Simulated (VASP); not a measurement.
# Settings for KLi: self-consistent run

KLi, molecule in box, 2 atoms in the cell. RPBE; PAW potentials Li_sv, K_sv (PBE set). VASP 6.6.1. The cell is changed on purpose: last atom moved by 0.08 Å along z.

Wanted: energy within 10 meV/atom; forces within 0.05 eV/Å.

What the run is for: forces.

POSCAR:
```
KLi
1.0
    9.0000000000      0.0000000000      0.0000000000
    0.0000000000      9.0000000000      0.0000000000
    0.0000000000      0.0000000000     13.0000000000
Li K
1 1
Direct
    0.5014444400      0.5023333300      0.3768461500
    0.5014444400      0.5023333300      0.6345384700
```

The series start from Plane-wave cutoff (eV): 650; Precision mode (PREC): Accurate; Bands in all (NBANDS): 16; Projection operators (LREAL): False; Use of symmetry (ISYM): defaults. Each series keeps the choices made before it, and each single choice may use up half of a tolerance.

## Plane-wave cutoff (eV)

| Plane-wave cutoff (eV) | Energy less reference (meV/atom) | Forces, largest deviation (eV/Å) | SCF iterations | Time (s) |
|---|---|---|---|---|
| 500 | 2 | 0.003 | 21 | 61 |
| 580 | 2 | 0.002 | 20 | 68 |
| 650 | 1 | 0.001 | 21 | 97 |
| 750 | 1 | 0.001 | 21 | 96 |
| 900 (reference) | 0 | 0.000 | 22 | 175 |

Chosen: 500, the loosest value from which every tighter one stays within half of the tolerance.

## Precision mode (PREC)

| Precision mode (PREC) | Energy less reference (meV/atom) | Forces, largest deviation (eV/Å) | SCF iterations | Time (s) |
|---|---|---|---|---|
| SingleN | 7 | 0.023 | 21 | 15 |
| Normal | -1 | 0.001 | 21 | 31 |
| Accurate (reference) | 0 | 0.000 | 21 | 61 |

Chosen: Normal.

## Bands in all (NBANDS)

| Bands in all (NBANDS) | Energy less reference (meV/atom) | Forces, largest deviation (eV/Å) | SCF iterations | Time (s) |
|---|---|---|---|---|
| 7 | 0 | 0.000 | 21 | 25 |
| 8 | 0 | 0.000 | 21 | 23 |
| 10 | 0 | 0.000 | 21 | 22 |
| 12 | 0 | 0.000 | 22 | 24 |
| 16 | 0 | 0.000 | 21 | 31 |
| 26 (reference) | 0 | 0.000 | 21 | 29 |

Chosen: 7.

## Projection operators (LREAL)

| Projection operators (LREAL) | Energy less reference (meV/atom) | Forces, largest deviation (eV/Å) | SCF iterations | Time (s) |
|---|---|---|---|---|
| False | 0 | 0.000 | 21 | 25 |
| Auto, ROPT -0.0001 | 0 | 0.000 | 21 | 22 |
| Auto, ROPT -0.00025 | 0 | 0.000 | 21 | 22 |
| Auto, ROPT -0.0005 | 0 | 0.004 | 21 | 22 |
| Auto, ROPT -0.001 | 1 | 0.019 | 21 | 23 |
| Auto, ROPT -0.002 | 3 | 0.086 | 21 | 21 |

Chosen: False; no other choice that stays within half of the tolerance saves 30 % of the time.

## Use of symmetry (ISYM)

| Use of symmetry (ISYM) | Energy less reference (meV/atom) | Forces, largest deviation (eV/Å) | SCF iterations | Time (s) |
|---|---|---|---|---|
| defaults | 0 | 0.000 | 21 | 25 |
| ISYM=1 | 0 | 0.000 | 21 | 25 |
| ISYM=0 | 0 | 0.001 | 21 | 24 |
| ISYM=-1 | 0 | 0.001 | 21 | 25 |

Chosen: defaults.

## All choices together

| Input | Energy less reference (meV/atom) | Forces, largest deviation (eV/Å) | Time (s) |
|---|---|---|---|
| the program's defaults (naive) | 5 | 0.001 | 17 |
| chosen settings | 1 | 0.002 | 25 |
| reference settings throughout | 0 | 0.000 | 200 |

The tolerance is met.

Values of the reference run: Forces: 0, 0, -0.09116, 0, 0, 0.09116 eV/Å.

## The input

INCAR:
```
GGA = RP ; ISMEAR = 0
SIGMA = 0.03 ; LWAVE = False
LCHARG = False ; ISIF = 0
PREC = Normal ; LASPH = True
LREAL = False ; ALGO = Normal
EDIFF = 1E-6 ; NELM = 120
GGA_COMPAT = False ; ENCUT = 500
EFERMI = MIDGAP ; NELMDL = -8
NBANDS = 7
```

KPOINTS:
```
k-points
0
Gamma
  1 1 1
```

Commands:
```
cat potpaw_PBE.64/Li_sv/POTCAR potpaw_PBE.64/K_sv/POTCAR > POTCAR
mpirun -np 1 vasp_gam > vasp.out
```

The naive input happens to agree within the tolerance here, in 17 s.

The chosen input took VASP 6.6.1 25 s on 1 core (Intel Xeon Platinum 8375C @ 2.90GHz (Ice Lake)), a shared host.

## An input that fails: cutoff far too low

It runs to its end, but against the unchanged starting input it is off by 2863 meV/atom in the energy, 0.211 eV/Å in the forces.

Changes against the starting input:
```
- NELM = 120
- ENCUT = 650
+ NELM = 81
+ ENCUT = 180
```
